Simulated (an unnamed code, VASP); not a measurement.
# Cross-check of InCu14 (Cu(110)-(3x1)-In surface alloy) between VASP and the unnamed code, part 2 of 2

Aim: how closely do two programs agree when they are given the same cell, functional and k mesh? The cell is taken from a series of runs on this material, whose earlier steps may have relaxed, scaled, displaced or heated it; both programs get it as it stands.

VASP 6.6.1 and the unnamed code.

So far: Starting point; VASP: single point, PBEsol.

## Step 3: unnamed code: single point, PBEsol

Level of this step: the unnamed code beside VASP: Kohn-Sham DFT, plane waves, PBEsol (unnamed code).

The unnamed code runs on its default PAW (the set named soft_2) files.

The same cell, functional, mesh and smearing now go to the unnamed code, which takes its cutoff from its data sets.

Input file input.yaml:

```yaml
crystal:
  lattice:
    - [3.61, 0.0, 0.0]
    - [0.0, 7.6579664403, 0.0]
    - [0.0, 0.0, 22.5653109602]
  atoms:
    - { symbol: Cu, position: [0.0, 1.7e-09, 0.3766843725] }
    - { symbol: Cu, position: [0.0, 0.3333333317, 0.3766843725] }
    - { symbol: Cu, position: [0.0, 0.6666666667, 0.3766843725] }
    - { symbol: Cu, position: [0.5, 0.1666666667, 0.4332458683] }
    - { symbol: Cu, position: [0.5, 0.5000000017, 0.4332458683] }
    - { symbol: Cu, position: [0.5, 0.8333333317, 0.4332458683] }
    - { symbol: Cu, position: [0.0, 0.0008772374, 0.4859348538] }
    - { symbol: Cu, position: [0.0, 0.3324560959, 0.4859348538] }
    - { symbol: Cu, position: [0.0, 0.6666666667, 0.4867011038] }
    - { symbol: Cu, position: [0.5, 0.1666666667, 0.5436617862] }
    - { symbol: Cu, position: [0.5, 0.4950851691, 0.5432969338] }
    - { symbol: Cu, position: [0.5, 0.8382481642, 0.5432969338] }
    - { symbol: Cu, position: [0.0, 0.0064930181, 0.5937561282] }
    - { symbol: Cu, position: [0.0, 0.3268403152, 0.5937561282] }
    - { symbol: In, position: [0.0, 0.6666666667, 0.6114928975] }
kpoints:
  mp_grid: { grid: [16, 8, 1] }
hamiltonian:
  xc: pbesol
scf:
  occupations: { method: fermi_dirac, width: 0.05 }
  convergence: { dr2_threshold: 1.0e-09 }
  n_extra_bands: 30
efield:
  axis: 3
  dipole_correction: true
  ramp_position: 0.97
  ramp_width: 0.06
output:
  band_densities:
    - { e_range: [-0.1, 0] }
    - { e_range: [-0.5, 0] }
    - { e_range: [-1.0, 0] }
    - { e_range: [0, 0.1] }
    - { e_range: [0, 0.5] }
    - { e_range: [0, 1.0] }
    - { e_range: [-2.0, -1.8] }
    - { e_range: [-1.8, -1.6] }
    - { e_range: [-1.6, -1.4] }
    - { e_range: [-1.4, -1.2] }
    - { e_range: [-1.2, -1.0] }
    - { e_range: [-1.0, -0.8] }
    - { e_range: [-0.8, -0.6] }
    - { e_range: [-0.6, -0.4] }
    - { e_range: [-0.4, -0.2] }
    - { e_range: [-0.2, 0.0] }
    - { e_range: [0.0, 0.2] }
    - { e_range: [0.2, 0.4] }
    - { e_range: [0.4, 0.6] }
    - { e_range: [0.6, 0.8] }
    - { e_range: [0.8, 1.0] }
    - { e_range: [1.0, 1.2] }
    - { e_range: [1.2, 1.4] }
    - { e_range: [1.4, 1.6] }
    - { e_range: [1.6, 1.8] }
    - { e_range: [1.8, 2.0] }
  band_residual_tolerance: 0.0001
  dos: { projected: true, e_range: [-5, 4] }
  write_potential: true
  write_density: true
  volumetric_format: npy
```

Launch:

```
> dft run input.yaml --threads 4 --pin off --max-ram 6144MiB --backend cpu --events-out ev --progress --plain --runs-dir out
```

Numbers of over 12 decimals in the logs are rounded to 6 here.

Log:

```text
scf.n_extra_bands = 30 over 140 filled bands (N_el = 279.0): the run solves 170 bands
Engine: dft, aarch64-unknown-linux-gnu
Pseudopotentials: kind: paw
Pseudopotential: Cu, paw, valence charge 19, recommended cutoff 420 eV (normal), Cu.paw
Pseudopotential: In, paw, valence charge 13, recommended cutoff 420 eV (normal), In.paw
Functional definition: PBEsol
  exchange = pbesol_x
  correlation = pbesol_c
Crystal: 15 atoms, lattice volume = 623.824 Å³
Basis set: ecut = 420 eV, 12155 PW (Γ)
Bands: 170, of which v1, the nominal top of the filled ones, is band 140 counted from 1 (139 counted from 0)
Symmetry: 4 space group operations
Space group: Pmm2 (ITA 25), of the structure as read, at distance tolerance 8.5e-5 Å
k-points: 45 of 128
Non-local potential: Cu, projectors of the file, l = 0: 3, l = 1: 2, l = 2: 3, l = 3: 1
Non-local potential: In, projectors of the file, l = 0: 2, l = 1: 2, l = 2: 2, l = 3: 2
PAW form: soft (Blöchl's): semilocal exchange-correlation on the pseudo side does not see the compensation charge
PAW frozen core: Cu, regenerated for the run's functional, and the local potential with it (the file was generated under x = pbe(κ = 0.804, μ = 0.219515), c = pbe(β = 0.066725))
PAW frozen core: In, regenerated for the run's functional, and the local potential with it (the file was generated under x = pbe(κ = 0.804, μ = 0.219515), c = pbe(β = 0.066725))
PAW one-centre angular grid: Cu, 590 points (default); XC on 64 Gauss nodes
PAW one-centre angular grid: In, 590 points (default); XC on 64 Gauss nodes
Initial density: superposition of atomic densities (neutral atoms: chi_scale 0, normalization atom), corrected by the library's trained network
Initial wavefunctions: pseudopotential atomic-orbital guess
Functional: x = pbesol(κ = 0.804, μ = 0.123457), c = pbesol(β = 0.046)
SCF iter   1: F=—  HF=-97762.397454 eV  |F-HF|=—  |Δ(HF+E_count)|=         —  Δρ=1.08e-2  dr2=5.69e-1  ethr=1.77e-3  p=0.010 e·Å  D=2.98e-3 V/Å  ΔV_dip=-0.07 eV  dr2_dipole=2.33e-2  V_vac-E_F(+/−)=4.16/4.23 eV  ⟨swp⟩=8.0  Hψ=34105  notcnv=0  defer=550
efield: sawtooth ramp at fractional position 0.9700 (set: `efield.ramp_position`, or a place that a band, a saddle search or an elastic batch's reference lends), width 0.0600; the density the first Hamiltonian is built on has a dipole p = 0.010 e·Å; the dipole correction subtracts the counter field D = 2.98e-3 V/Å, which shifts the + side's vacuum level by -0.07 eV against the − side's; the planar-averaged density in the ramp window peaks in size at 1.2e-5 e/Å³
preconditioner: auto → LDOS  [metal: Δε(μ)=0.009 eV  Ē_g=8.534 eV  σ=0.050 eV  W_gap=0.04  n_scr=142 (ndim 8)  ℏωp=19.2 eV  f_vac=0.650  D(μ)=5.26/eV (n_scr^D=22)  β→1.0]
SCF iter   2: F=—  HF=-97763.016581 eV  |F-HF|=—  |Δ(HF+E_count)|=   6.19e-1  Δρ=2.84e-2  dr2=2.74e0  ethr=2.04e-4  p=0.015 e·Å  D=4.49e-3 V/Å  ΔV_dip=-0.10 eV  dr2_dipole=1.76e-3  V_vac-E_F(+/−)=4.32/4.42 eV  ⟨swp⟩=3.0  Hψ=19051  notcnv=0  defer=946  recentre
SCF iter   3: F=—  HF=-97762.315177 eV  |F-HF|=—  |Δ(HF+E_count)|=   7.01e-1  Δρ=3.18e-3  dr2=3.80e-2  ethr=2.04e-4  p=0.013 e·Å  D=3.75e-3 V/Å  ΔV_dip=-0.08 eV  dr2_dipole=3.78e-4  V_vac-E_F(+/−)=4.21/4.30 eV  ⟨swp⟩=2.9  Hψ=14629  notcnv=0  defer=948
SCF iter   4: F=—  HF=-97762.306889 eV  |F-HF|=—  |Δ(HF+E_count)|=   8.29e-3  Δρ=7.71e-4  dr2=3.23e-3  ethr=1.36e-5  p=0.015 e·Å  D=4.40e-3 V/Å  ΔV_dip=-0.10 eV  dr2_dipole=1.14e-4  V_vac-E_F(+/−)=4.21/4.31 eV  ⟨swp⟩=2.1  Hψ=12452  notcnv=0  defer=960
SCF iter   5: F=—  HF=-97762.306682 eV  |F-HF|=—  |Δ(HF+E_count)|=   2.07e-4  Δρ=3.72e-4  dr2=6.22e-4  ethr=1.16e-6  p=0.015 e·Å  D=4.28e-3 V/Å  ΔV_dip=-0.10 eV  dr2_dipole=3.95e-6  V_vac-E_F(+/−)=4.22/4.31 eV  ⟨swp⟩=2.0  Hψ=10199  notcnv=0  defer=960
SCF iter   6: F=—  HF=-97762.306750 eV  |F-HF|=—  |Δ(HF+E_count)|=   6.80e-5  Δρ=1.03e-4  dr2=8.27e-5  ethr=2.23e-7  p=0.015 e·Å  D=4.39e-3 V/Å  ΔV_dip=-0.10 eV  dr2_dipole=1.10e-6  V_vac-E_F(+/−)=4.22/4.32 eV  ⟨swp⟩=2.1  Hψ=10079  notcnv=0  defer=960
SCF iter   7: F=—  HF=-97762.306828 eV  |F-HF|=—  |Δ(HF+E_count)|=   7.73e-5  Δρ=8.68e-5  dr2=3.78e-5  ethr=2.97e-8  p=0.015 e·Å  D=4.42e-3 V/Å  ΔV_dip=-0.10 eV  dr2_dipole=4.39e-7  V_vac-E_F(+/−)=4.22/4.32 eV  ⟨swp⟩=2.0  Hψ=10285  notcnv=0  defer=960
SCF iter   8: F=—  HF=-97762.306833 eV  |F-HF|=—  |Δ(HF+E_count)|=   5.00e-6  Δρ=1.98e-5  dr2=2.68e-6  ethr=1.35e-8  p=0.015 e·Å  D=4.47e-3 V/Å  ΔV_dip=-0.10 eV  dr2_dipole=8.37e-8  V_vac-E_F(+/−)=4.22/4.32 eV  ⟨swp⟩=2.0  Hψ=10024  notcnv=0  defer=960
SCF iter   9: F=—  HF=-97762.306708 eV  |F-HF|=—  |Δ(HF+E_count)|=   1.25e-4  Δρ=1.90e-5  dr2=1.63e-6  ethr=9.60e-10  p=0.016 e·Å  D=4.51e-3 V/Å  ΔV_dip=-0.10 eV  dr2_dipole=6.69e-8  V_vac-E_F(+/−)=4.22/4.32 eV  ⟨swp⟩=3.2  Hψ=14384  notcnv=0  defer=960
[...]
k-point 1: bands = [... 136 lower, 0.4399, 0.5212, 1.2529, 1.8254, 2.2386, 3.6271, 4.0795, 4.2191, ... 26 higher]
  k-point 2: bands = [... 136 lower, 0.5424, 0.9289, 1.0498, 1.9890, 2.6295, 3.1669, 3.3367, 4.0737, ... 26 higher]
  k-point 44: bands = [... 136 lower, 1.0578, 1.2185, 1.3751, 1.6311, 2.0087, 2.1497, 2.6225, 2.9519, ... 26 higher]
--- Band densities, each state counted as filled ---
  window                                       electrons  max residual (eV)  cut levels
  e_range: [-0.1, 0]                            0.375000             2.4e-6           0
  e_range: [-0.5, 0]                            2.625000             2.4e-6           0
  e_range: [-1, 0]                              5.250000             2.4e-6           0
  e_range: [0, 0.1]                             0.625000             1.0e-5           0
  e_range: [0, 0.5]                             3.015625             4.7e-5           0
  e_range: [0, 1]                               5.312500             4.9e-5           0
  e_range: [-2, -1.8]                          11.531250             1.5e-6           0
  e_range: [-1.8, -1.6]                        13.031250             1.4e-6           0
  e_range: [-1.6, -1.4]                         8.750000             1.8e-6           0
  e_range: [-1.4, -1.2]                         1.828125             1.9e-6           0
  e_range: [-1.2, -1]                           1.203125             2.1e-6           0
  e_range: [-1, -0.8]                           1.437500             2.1e-6           0
  e_range: [-0.8, -0.6]                         0.687500             1.6e-6           0
  e_range: [-0.6, -0.4]                         1.171875             1.9e-6           0
  e_range: [-0.4, -0.2]                         1.171875             2.1e-6           0
  e_range: [-0.2, 0]                            0.781250             2.4e-6           0
  e_range: [0, 0.2]                             1.140625             3.2e-5           0
  e_range: [0.2, 0.4]                           1.265625             4.4e-5           0
  e_range: [0.4, 0.6]                           1.312500             4.9e-5           0
  e_range: [0.6, 0.8]                           0.921875             4.8e-5           0
  e_range: [0.8, 1]                             0.671875             4.3e-5           0
  e_range: [1, 1.2]                             0.859375             4.2e-5           0
  e_range: [1.2, 1.4]                           1.187500             4.2e-5           0
  e_range: [1.4, 1.6]                           1.078125             4.3e-5           0
  e_range: [1.6, 1.8]                           1.156250             5.0e-5           0
  e_range: [1.8, 2]                             0.796875             4.8e-5           0
```

Run time: 4.5 min. Hardware: 4 threads of Arm Neoverse V2, shared host; peak memory 5.4 GiB.

## Step 4: Differences

Known differences besides the potentials themselves: the data sets hold 279 valence electrons in the unnamed code (on its default PAW (the set named soft_2) files) and 167 in VASP; the cutoff is 420 eV in the unnamed code and 520 eV in VASP; the unnamed code makes its cores anew for this functional, VASP keeps those of its PBE data sets. Total energies have different zeros and are not compared.

Compared:

```csv
quantity,unnamed code,VASP,difference
"work function, lower of the two faces (eV)",4.22,4.21,+0.01
"work function, higher of the two faces (eV)",4.32,4.30,+0.02
```

Where the cell holds vacuum, a pressure given here is an average over it and none of the material.

## Step 5: Results

| Quantity | Value |
| --- | --- |
| difference in work function, higher of the two faces (single point, PBEsol) | 0.018 eV |

In words: The difference in work function, higher of the two faces is 0.018 eV (single point, PBEsol). The data sets hold unlike numbers of valence electrons (279 in the unnamed code and 167 in VASP), so part of the differences may come from the potentials. How closely two codes agree says nothing of how well the functional describes the real material.

[Lines on the potential files, build, host, timing and source positions are cut from VASP's logs without a mark.]

[Logs are printed without paths, hosts, clocks, repeated set-up lines and the standing remarks that a program may print on its own settings, such as how far it seeks lower states.]

[Hosts, paths, dates, database ids (printed as entryN), source tags and the programs' standing remarks are cut or masked in the printed files.]

[VASP runs that did not converge can be left out without a line of their own.]
